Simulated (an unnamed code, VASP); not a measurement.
# Ta2O5: VASP beside the unnamed code

Wanted: the spread between two codes on one cell, functional and k mesh. Of the first pair: The structure shown is frame 291 of the unnamed code's trajectory.

Program: the unnamed code. Level of theory: plane waves, with VASP 6.6.1 beside it; PBE. Results are calculated unless marked as measured.

### 1. Starting point

The cell holds 98 atoms: 70 O and 28 Ta. Its edges and angles: a = 11.112 Å, b = 11.112 Å, c = 11.112 Å, α = 90.0°, β = 90.0°, γ = 90.0°. As first built, before any earlier steps moved the atoms or strained the cell (in the runner's words): 98 atoms (70 O, 28 Ta) packed at random in a cube at 7.49 g/cm^3 and pushed apart as soft spheres, cations and anions kept from their own kind; a start for melting by ab initio MD, not an equilibrated structure.

### 2. The unnamed code: dynamics, PBE

The unnamed code runs on its default PAW (the set named soft_2) files.

One frame of this run of dynamics is then solved in both programs, so the motion causes no difference.

input.yaml reads:

```yaml
crystal:
  lattice:
    - [11.1116, 0.0, 0.0]
    - [0.0, 11.1116, 0.0]
    - [0.0, 0.0, 11.1116]
  atoms:
    - { symbol: O, position: [0.11935, 0.0027, 0.13392] }
    - { symbol: O, position: [0.38019, 0.10164, 0.29306] }
    - { symbol: O, position: [0.22174, 0.50293, 0.43045] }
    - { symbol: O, position: [0.26625, 0.79099, 0.85623] }
    - { symbol: O, position: [0.9589, 0.64134, 0.52197] }
    - { symbol: O, position: [0.03048, 0.78696, 0.09664] }
    - { symbol: O, position: [0.16746, 0.53738, 0.64187] }
    - { symbol: O, position: [0.92316, 0.98557, 0.2364] }
    - { symbol: O, position: [0.53396, 0.61223, 0.44855] }
    - { symbol: O, position: [0.60783, 0.1498, 0.35978] }
    - { symbol: O, position: [0.64122, 0.00574, 0.61966] }
    - { symbol: O, position: [0.35256, 0.82123, 0.55691] }
    - { symbol: O, position: [0.14163, 0.74905, 0.69685] }
    - { symbol: O, position: [0.65246, 0.3251, 0.06473] }
    - { symbol: O, position: [0.56466, 0.73951, 0.62609] }
    - { symbol: O, position: [0.75532, 0.2177, 0.89831] }
    - { symbol: O, position: [0.99887, 0.40985, 0.4878] }
    - { symbol: O, position: [0.72238, 0.32558, 0.67715] }
    - { symbol: O, position: [0.43651, 0.50129, 0.69767] }
    - { symbol: O, position: [0.25955, 0.30421, 0.70923] }
    - { symbol: O, position: [0.17667, 0.55095, 0.18026] }
    - { symbol: O, position: [0.2557, 0.04358, 0.59363] }
    - { symbol: O, position: [0.52484, 0.92134, 0.36851] }
    - { symbol: O, position: [0.08041, 0.19919, 0.05814] }
    - { symbol: O, position: [0.25227, 0.24992, 0.18833] }
    - { symbol: O, position: [0.0933, 0.10476, 0.35059] }
    - { symbol: O, position: [0.37392, 0.00897, 0.07639] }
    - { symbol: O, position: [0.09371, 0.62261, 0.91133] }
    - { symbol: O, position: [0.38734, 0.23813, 0.97905] }
    - { symbol: O, position: [0.77033, 0.37708, 0.36368] }
[... 62 atom lines left out ...]
    - { symbol: Ta, position: [0.89291, 0.70366, 0.17909] }
    - { symbol: Ta, position: [0.85892, 0.52714, 0.40829] }
    - { symbol: Ta, position: [0.49761, 0.66215, 0.07104] }
    - { symbol: Ta, position: [0.2087, 0.6495, 0.03378] }
    - { symbol: Ta, position: [0.8912, 0.15265, 0.94788] }
    - { symbol: Ta, position: [0.37396, 0.91228, 0.91127] }
kpoints:
  mp_grid: { grid: [1, 1, 1] }
hamiltonian:
  xc: pbe
scf:
  occupations: { method: fermi_dirac, width: 0.22 }
output:
  forces: true
  stress: true
md:
  timestep: 1.5
  n_steps: 680
  ensemble: nvt_nose_hoover
  temperature: 2550
  initial_velocities: maxwell_boltzmann
  seed: 426
```

On the command line:

```sh
> dft run input.yaml --threads 32 --pin off --max-ram 143360MiB --backend cuda --events-out ev --progress --plain --runs-dir out
```

Numbers of over 12 decimals in the logs are rounded to 6 here.

What it wrote:

```text
Warning: md: disabling space-group detection — thermal motion breaks the input geometry's symmetry, so no spatial operation reduces the k-mesh or symmetrises the density; time reversal is kept, so that k and −k are solved as one point where they differ and the mesh holds both, and exact exchange and, on two spinor components, a DFT+U term hold to it where the run has them: on two components no moment then forms, and  [...]
Warning: output.stress: scf.convergence.dr2_threshold = 9.8e-8 eV (the default of an md: trajectory) is looser than the 9.8e-9 eV advised for a printed stress (1e-10 eV for each atom of the cell: 98). What an SCF threshold leaves in a stress goes as its square root, and in the free energy as the threshold itself, and one threshold admits the most on a small cell: [figures from the program's tests cut] Set scf.convergence.dr2_threshold to 9.8e-9 eV or tighter [...]
band count auto-derived: 511 (N_el = 784.0; filled up to band 392; 490 by the electrons, moments and atoms)
Engine: dft, aarch64-unknown-linux-gnu
Pseudopotentials: kind: paw
Pseudopotential: O, paw, valence charge 6, recommended cutoff 420 eV (normal), O.paw
Pseudopotential: Ta, paw, valence charge 13, recommended cutoff 420 eV (normal), Ta.paw
Functional definition: PBE
  parameter kappa = 0.804
  parameter beta = 0.066725
  exchange = pbe_x(kappa = kappa, mu = beta*pi^2/3)
  correlation = pbe_c(beta = beta)
[...]
Crystal: 98 atoms, lattice volume = 1371.923 Å³
Basis set: ecut = 420 eV, 26865 PW (Γ), exchange–correlation on 150×150×150 points (8 copies of the dense FFT grid, shifted against one another)
Bands: 511, of which v1, the nominal top of the filled ones, is band 392 counted from 1 (391 counted from 0)
Symmetry: 1 space group operations
k-points: 1
Non-local potential: O, projectors of the file, l = 0: 2, l = 1: 2, l = 2: 1
Non-local potential: Ta, projectors of the file, l = 0: 3, l = 1: 2, l = 2: 2, l = 3: 1
PAW form: soft (Blöchl's): semilocal exchange-correlation on the pseudo side does not see the compensation charge
PAW one-centre angular grid: O, 110 points (default); XC on 64 Gauss nodes
PAW one-centre angular grid: Ta, 590 points (default); XC on 64 Gauss nodes
Initial density: superposition of atomic densities (neutral atoms: chi_scale 0, normalization atom), corrected by the library's trained network
Initial wavefunctions: pseudopotential atomic-orbital guess
[...]
Functional: x = pbe(κ = 0.804, μ = 0.219515), c = pbe(β = 0.066725)
SCF iter   1: F=—  HF=-317857.491205 eV  |F-HF|=—  |Δ(HF+E_count)|=         —  Δρ=9.14e-3  dr2=1.63e0  ethr=1.77e-3  ⟨swp⟩=5.0  Hψ=1944  notcnv=0
preconditioner: auto → LDOS  [insulator: Δε(μ)=0.671 eV  Ē_g=10.959 eV  σ=0.220 eV  W_gap=0.61  n_scr=364 (ndim 8)  ℏωp=23.7 eV  f_vac=0.141  D(μ)=6.03/eV (n_scr^D=18)  ε∞_Penn≈5.7  β→1.0]
SCF iter   2: F=—  HF=-317857.969296 eV  |F-HF|=—  |Δ(HF+E_count)|=   4.78e-1  Δρ=1.35e-2  dr2=4.47e0  ethr=2.08e-4  ⟨swp⟩=2.0  Hψ=983  notcnv=0  recentre
[...]
SCF iter  14: F=-317857.268994 eV  HF=-317857.268994 eV  |F-HF|=1.53e-8  |Δ(HF+E_count)|=   1.68e-8  Δρ=1.79e-6  dr2=3.95e-8  ethr=1.25e-11  ⟨swp⟩=4.0  Hψ=1318  notcnv=0
SCF 1 converged in 14 iterations: F = -317857.268994 eV  dr2 = 3.95e-8
[...]
md step     0: t =     0.00 fs  T =  2550.0 K  F+E_penalty+E_count = -317857.26899388 eV  E_kin = 31.972461 eV  conserved = -317825.29653314 eV  P_inst = 2.4516 GPa  (14 SCF iters)
[... from here on, the SCF cycles and remarks between the steps are left out ...]
md step    56: t =    84.00 fs  T =  2685.3 K  F+E_penalty+E_count = -317863.37147595 eV  E_kin = 33.668549 eV  conserved = -317825.32618897 eV  P_inst = 1.3612 GPa  (8 SCF iters)
md step   126: t =   189.00 fs  T =  2791.3 K  F+E_penalty+E_count = -317870.62802259 eV  E_kin = 34.998294 eV  conserved = -317825.37660009 eV  P_inst = 6.9373 GPa  (7 SCF iters)
md step   196: t =   294.00 fs  T =  2635.4 K  F+E_penalty+E_count = -317874.15379748 eV  E_kin = 33.042856 eV  conserved = -317825.37173195 eV  P_inst = 1.9448 GPa  (6 SCF iters)
md step   266: t =   399.00 fs  T =  2463.0 K  F+E_penalty+E_count = -317876.80544113 eV  E_kin = 30.881032 eV  conserved = -317825.37971799 eV  P_inst = 6.1846 GPa  (7 SCF iters)
md step   336: t =   504.00 fs  T =  2498.0 K  F+E_penalty+E_count = -317877.74119086 eV  E_kin = 31.320802 eV  conserved = -317825.37911426 eV  P_inst = 4.3885 GPa  (6 SCF iters)
md step   406: t =   609.00 fs  T =  2457.6 K  F+E_penalty+E_count = -317874.07798492 eV  E_kin = 30.814208 eV  conserved = -317825.34869899 eV  P_inst = -0.9080 GPa  (6 SCF iters)
md step   476: t =   714.00 fs  T =  2861.1 K  F+E_penalty+E_count = -317872.59626991 eV  E_kin = 35.873410 eV  conserved = -317825.36407731 eV  P_inst = 3.8811 GPa  (6 SCF iters)
md step   546: t =   819.00 fs  T =  2957.2 K  F+E_penalty+E_count = -317874.72197117 eV  E_kin = 37.078304 eV  conserved = -317825.38113805 eV  P_inst = 2.9651 GPa  (7 SCF iters)
md step   588: t =   882.00 fs  T =  2705.3 K  F+E_penalty+E_count = -317873.00674492 eV  E_kin = 33.920079 eV  conserved = -317825.37287988 eV  P_inst = 2.3460 GPa  (6 SCF iters)
md step   595: t =   892.50 fs  T =  2564.8 K  F+E_penalty+E_count = -317871.35710905 eV  E_kin = 32.157492 eV  conserved = -317825.35164162 eV  P_inst = 2.4557 GPa  (6 SCF iters)
md step   602: t =   903.00 fs  T =  2543.0 K  F+E_penalty+E_count = -317871.22430293 eV  E_kin = 31.884529 eV  conserved = -317825.36532749 eV  P_inst = 6.2371 GPa  (7 SCF iters)
md step   609: t =   913.50 fs  T =  2743.1 K  F+E_penalty+E_count = -317873.88017821 eV  E_kin = 34.392977 eV  conserved = -317825.39549226 eV  P_inst = 6.4340 GPa  (6 SCF iters)
md step   616: t =   924.00 fs  T =  2394.0 K  F+E_penalty+E_count = -317869.59381835 eV  E_kin = 30.016839 eV  conserved = -317825.35318023 eV  P_inst = 4.8037 GPa  (7 SCF iters)
md step   623: t =   934.50 fs  T =  2586.7 K  F+E_penalty+E_count = -317872.11119873 eV  E_kin = 32.432598 eV  conserved = -317825.37126592 eV  P_inst = 2.9199 GPa  (6 SCF iters)
md step   630: t =   945.00 fs  T =  2619.7 K  F+E_penalty+E_count = -317872.58925957 eV  E_kin = 32.846177 eV  conserved = -317825.35176532 eV  P_inst = 5.4223 GPa  (12 SCF iters)
md step   637: t =   955.50 fs  T =  2678.0 K  F+E_penalty+E_count = -317873.42933586 eV  E_kin = 33.577202 eV  conserved = -317825.36359130 eV  P_inst = 5.9362 GPa  (7 SCF iters)
md step   644: t =   966.00 fs  T =  2678.4 K  F+E_penalty+E_count = -317873.54501606 eV  E_kin = 33.582448 eV  conserved = -317825.35578672 eV  P_inst = 5.3944 GPa  (8 SCF iters)
md step   651: t =   976.50 fs  T =  2716.1 K  F+E_penalty+E_count = -317874.16633388 eV  E_kin = 34.055178 eV  conserved = -317825.36282014 eV  P_inst = 4.2477 GPa  (6 SCF iters)
md step   658: t =   987.00 fs  T =  2778.2 K  F+E_penalty+E_count = -317875.11767615 eV  E_kin = 34.833104 eV  conserved = -317825.36824027 eV  P_inst = 5.3032 GPa  (6 SCF iters)
md step   665: t =   997.50 fs  T =  2701.1 K  F+E_penalty+E_count = -317874.35114619 eV  E_kin = 33.866732 eV  conserved = -317825.36175595 eV  P_inst = 5.3885 GPa  (7 SCF iters)
md step   672: t =  1008.00 fs  T =  2603.8 K  F+E_penalty+E_count = -317873.34859111 eV  E_kin = 32.647430 eV  conserved = -317825.36486027 eV  P_inst = 2.9428 GPa  (7 SCF iters)
md step   679: t =  1018.50 fs  T =  2735.9 K  F+E_penalty+E_count = -317875.21211431 eV  E_kin = 34.303375 eV  conserved = -317825.36895577 eV  P_inst = 2.2968 GPa  (8 SCF iters)
md step   680: t =  1020.00 fs  T =  2768.9 K  F+E_penalty+E_count = -317875.65591810 eV  E_kin = 34.716981 eV  conserved = -317825.36827204 eV  P_inst = 2.3321 GPa  (12 SCF iters)
SCF converged after 12 iterations
Free energy (F): -317875.655918 eV
Harris-Foulkes:  -317875.655918 eV  (|F-HF|=2.49e-8)
Internal energy: -317874.819931 eV  (E = F + TS)
E sigma→0 (E₀):  -317875.237925 eV
Entropy (-TS):   -0.835987 eV (-8.530 meV/atom)
Fermi energy:    8.429297 eV
--- Per-component energies (eV) ---
  E_band       = -7608.293167
  E_kinetic    = 22345.245969
  E_local      = -61839.535753  (includes V_loc(G=0)·N_el)
  E_nonlocal   = 3781.756039
  E_hartree    = 22988.788125
  E_xc         = -11215.872420
  E_vxc        = -12211.956332  (∫ρ·V_xc dr)
  E_paw        = -246169.251284  (= ΣΔE_a)
  E_vpaw       = -5661.554692  (= ΣTr[D̂ρ^β])
  E_aug_tail   = 0.174934  (compensation charges beyond the density's cutoff)
  E_ewald      = -47766.125541
  E_smearing   = -0.835987  (= −TS)
  E_closure    = 0.000000  (closes the sum)
  Σ components = -317875.655918   (vs F -317875.655918, Δ=0.00e0)
--- Forces (eV/Å), atoms counted from 1 ---
[... 98 lines of forces left out ...]
  max |Σ_I F_I| component: 8.75e-5 eV/Å
--- Stress (GPa, compression-positive) ---
        2.311925       2.195146       0.897127
        2.195146      -0.393598       0.316620
        0.897127       0.316620      -3.114449
  P = ⅓ Tr σ = -0.3987 GPa (-3.987 kbar)
--- MD trajectory: 680 steps, t = 0.0 → 1020.0 fs ---
  final state: T = 2768.9 K   F+E_penalty+E_count = -317875.65591810 eV   E_kin = 34.716981 eV
  conserved energy: peak-to-peak 1.157e-1 eV (1.181e-3 eV/atom) over 1020.0 fs
```

Elapsed: 4.1 min, on 1 × NVIDIA GB200 with 32 threads of Arm Neoverse V2, shared host; peak memory 1.3 GiB.

Reading the cycles: dr2 is the Hartree energy of the density residual (eV), the measure of convergence; HF is the Harris–Foulkes estimate of the energy, which meets the free energy F at convergence.

### 3. VASP: single point, PBE, pair 1

The same cell, functional, mesh and smearing now go to VASP, with its own data sets.

Lines of VASP's logs that name or quote its potential files are left out.

INCAR reads:

```
SYSTEM = Ta2O5
PREC = Accurate
ENCUT = 520
EDIFF = 1E-06
NELM = 120
ISMEAR = -1
SIGMA = 0.22
LREAL = Auto
ALGO = Normal
GGA = PE
NBANDS = 432
LASPH = .TRUE.
LORBIT = 11
LWAVE = .FALSE.
LCHARG = .FALSE.
ISIF = 2
GGA_COMPAT = .FALSE.
EFERMI = MIDGAP
NCORE = 2
```

POSCAR reads:

```
Ta2O5
1.0
   11.1116000000      0.0000000000      0.0000000000
    0.0000000000     11.1116000000      0.0000000000
    0.0000000000      0.0000000000     11.1116000000
O Ta
70 28
Direct
    0.1871017675      0.0874761510      0.1523632960
    0.3400050398      0.1308542424      0.3499046042
    0.1231145830      0.4849886605      0.5054177616
    0.2326397639      0.8064545160      0.8750314986
    0.9045501998      0.6689405666      0.4744591238
    0.0754166817      0.7218582382      0.0939558659
    0.2540588214      0.5147773498      0.6912595846
    0.9747471111      0.0615932899      0.1360740127
    0.5268368192      0.7184383887      0.4372007632
    0.5535656431      0.3086864178      0.3716836459
    0.5826343641      0.0068396991      0.6070232910
    0.3483746715      0.7727060009      0.5737247561
    0.1565931099      0.6885597034      0.6516613269
    0.6094531841      0.1637927931      0.1608229238
    0.6097231722      0.7514669355      0.6245725188
    0.7077288599      0.2102307498      0.8221138270
    0.8858310234      0.4186615789      0.4140717808
    0.8064545160      0.2621584650      0.6333921307
    0.5082076389      0.4776089852      0.7148385471
    0.2779977681      0.2996868138      0.7610965118
    0.2445192412      0.5919039562      0.2139205875
    0.2845674790      0.0095395803      0.6227725980
    0.4326109651      0.8996004176      0.4037222362
    0.0379783290      0.1664926743      0.9561719284
    0.1846718744      0.3000467979      0.0749667015
    0.0242989308      0.1433636920      0.3000467979
    0.3760934519      0.0102595486      0.1012455452
    0.1138449908      0.5783145542      0.9192195543
    0.4339609057      0.2043810072      0.0209150797
    0.7155585154      0.4471903236      0.2182403974
[... 62 atom lines left out ...]
    0.9133698117      0.7399474423      0.1052953670
    0.8285035458      0.5251268944      0.3226358040
    0.5130674250      0.6649807408      0.0653371252
    0.2246301163      0.6496814140      0.0461679686
    0.8951006156      0.1891716764      0.9143597682
    0.3801432737      0.8900608373      0.9212894633
```

KPOINTS reads:

```
Automatic mesh
0
Gamma
1 1 1
0 0 0
```

The projector-augmented-wave data sets are O and Ta_pv (PBE family, release 64).

On the command line:

```sh
> mpirun -np 8 vasp_gam
```

What it wrote:

```text
[banner, memory and clock lines left out]
running    8 mpi-ranks, on    1 nodes
[...]
LDA part: xc-table for (Slater+PW92), standard interpolation
 POSCAR, INCAR and KPOINTS ok, starting setup
[...]
entering main loop
       N       E                     dE             d eps       ncg     rms          rms(c)
DAV:   1     0.927496136511E+04    0.92750E+04   -0.46024E+05   872   0.180E+03
DAV:   2    -0.763276141720E+02   -0.93513E+04   -0.89742E+04  1008   0.528E+02
DAV:   3    -0.109152180802E+04   -0.10152E+04   -0.10069E+04   952   0.170E+02
DAV:   4    -0.112183638841E+04   -0.30315E+02   -0.30126E+02  1008   0.305E+01
[...]
DAV:  18    -0.904887084713E+03   -0.85296E-05   -0.27142E-05  1048   0.113E-02    0.801E-03
DAV:  19    -0.904887086715E+03   -0.20021E-05   -0.70665E-06   880   0.541E-03    0.384E-03
DAV:  20    -0.904887087307E+03   -0.59152E-06   -0.11427E-06   616   0.265E-03
   1 F= -.90488709E+03 E0= -.90462447E+03  d E =-.525231E+00
```

OUTCAR, selected parts (step 3):

```text
  FREE ENERGIE OF THE ION-ELECTRON SYSTEM (eV)
  ---------------------------------------------------
  free  energy   TOTEN  =      -904.8870873069 eV

  energy  without entropy=     -904.3618565148  energy(sigma->0) =     -904.62447191

[... 1 further part left out ...]
```

The run ends at a pressure of 4.98 GPa, with forces up to 8.9 eV/Å.

### 4. Comparison

Known differences besides the potentials themselves: the data sets hold 784 valence electrons in the unnamed code (on its default PAW (the set named soft_2) files) and 728 in VASP; the cutoff is 420 eV in the unnamed code and 520 eV in VASP (PREC = Accurate, projectors in real space). Total energies have different zeros and are not compared.

Forces on 7 of the 98 atoms, those with the largest forces and the largest differences (eV/Å; atoms numbered as in POSCAR):

```tsv
atom	unnamed code x, y, z	VASP x, y, z
O17	2.425, -4.125, 3.846	2.638, -4.522, 4.167
O24	5.885, -1.183, 0.680	6.403, -1.278, 0.818
O41	0.646, 6.248, 0.948	0.782, 6.612, 0.923
O43	-3.853, -3.468, -3.206	-4.237, -3.815, -3.392
Ta77	-1.490, -4.579, -4.750	-1.483, -5.023, -4.955
Ta84	2.183, -2.686, -8.005	2.135, -2.891, -8.185
Ta97	-5.940, 4.205, 1.112	-6.426, 4.332, 0.992
```

The forces differ by 132 meV/Å r.m.s., which is 6.1 % of the r.m.s. force of 2.153 eV/Å (both taken over all components).

### 5. The unnamed code: dynamics, PBE

One frame of this run of dynamics is then solved in both programs, so the motion causes no difference.

The structure compared here is frame 485 of the unnamed code's trajectory.

This is the run of step 2 again, met here at its other cell.

### 6. VASP: single point, PBE, pair 2

The same cell, functional, mesh and smearing now go to VASP, with its own data sets.

INCAR is that of step 3.

POSCAR reads:

```
Ta2O5
1.0
   11.1116000000      0.0000000000      0.0000000000
    0.0000000000     11.1116000000      0.0000000000
    0.0000000000      0.0000000000     11.1116000000
O Ta
70 28
Direct
    0.0584074301      0.1380539256      0.3534144498
    0.3750134994      0.1567731020      0.2777277800
    0.1174448324      0.6065733108      0.4450304187
    0.2424493322      0.8296734944      0.8609021203
    0.8760214551      0.7332877353      0.4218114403
    0.0980056877      0.7822455812      0.0796464956
    0.1613629000      0.4779689694      0.6782101588
    0.9558479427      0.0727527989      0.1621728644
    0.5248569063      0.6851398538      0.4304510602
    0.5654451204      0.3423449368      0.3501745923
    0.5667950610      0.9982900752      0.6554411606
    0.3483746715      0.7876453436      0.5643651679
    0.1392238741      0.7091687966      0.6852298499
    0.6720004320      0.1439036682      0.2645883581
    0.6296122971      0.7296878937      0.6517513229
    0.6564311170      0.1496634148      0.7930451060
    0.8259836567      0.4672594406      0.4600597574
    0.7893552684      0.2644083660      0.5900140394
    0.4087620145      0.5471759243      0.7462471651
    0.1965513517      0.2526188848      0.8331833399
    0.2389394867      0.6185427841      0.1754022823
    0.3099463624      0.0099895605      0.6195327406
    0.4521401058      0.9058101444      0.4071420857
    0.0499478023      0.0278087764      0.9580618453
    0.1262644444      0.2473091184      0.0745167213
    0.0611973073      0.3065265128      0.5389862846
    0.1961013715      0.0071096872      0.1248245077
    0.1355340365      0.5953238058      0.9137297959
    0.3693437489      0.1607329278      0.0034558479
    0.7911551892      0.4557399474      0.2362396055
[... 62 atom lines left out ...]
    0.9449584218      0.7500269988      0.0671370460
    0.8944706433      0.5451060153      0.3294755031
    0.5246769142      0.6688505706      0.0262788437
    0.2360596134      0.6787501350      0.0158393031
    0.9037402354      0.1206846899      0.0018359192
    0.3850030599      0.9181396019      0.9058101444
```

KPOINTS is that of step 3.

On the command line:

```sh
> mpirun -np 8 vasp_gam
```

What it wrote:

```text
[... set-up lines as in an earlier step ...]
 entering main loop
       N       E                     dE             d eps       ncg     rms          rms(c)
DAV:   1     0.922753652384E+04    0.92275E+04   -0.46027E+05   864   0.180E+03
DAV:   2    -0.768568588482E+02   -0.93044E+04   -0.89299E+04  1008   0.527E+02
DAV:   3    -0.108878780188E+04   -0.10119E+04   -0.10035E+04   952   0.170E+02
DAV:   4    -0.111895892895E+04   -0.30171E+02   -0.29979E+02  1008   0.305E+01
[...]
DAV:  19    -0.900047941384E+03   -0.64433E-05   -0.58831E-05  1168   0.158E-02    0.124E-02
DAV:  20    -0.900047941500E+03   -0.11569E-06   -0.10111E-05  1000   0.660E-03    0.641E-03
DAV:  21    -0.900047941999E+03   -0.49928E-06   -0.56981E-06   880   0.442E-03
   1 F= -.90004794E+03 E0= -.89980931E+03  d E =-.477256E+00
```

Hardware: 8 MPI ranks of Intel Xeon 6975P-C (Granite Rapids), shared host.

OUTCAR, selected parts (step 6):

```text
  FREE ENERGIE OF THE ION-ELECTRON SYSTEM (eV)
  ---------------------------------------------------
  free  energy   TOTEN  =      -900.0479419991 eV

  energy  without entropy=     -899.5706855925  energy(sigma->0) =     -899.80931380

[... 1 part as in an earlier step ...]
```

The run ends at a pressure of 4.10 GPa, with forces up to 10 eV/Å.

(Part 1 of 2 ends here.)

[Lines on the potential files, build, host, timing and source positions are cut from VASP's logs without a mark.]

[Logs are printed without paths, hosts, clocks, repeated set-up lines and the standing remarks that a program may print on its own settings, such as how far it seeks lower states.]

[Hosts, paths, dates, database ids (printed as entryN), source tags and the programs' standing remarks are cut or masked in the printed files.]

[VASP runs that did not converge can be left out without a line of their own.]
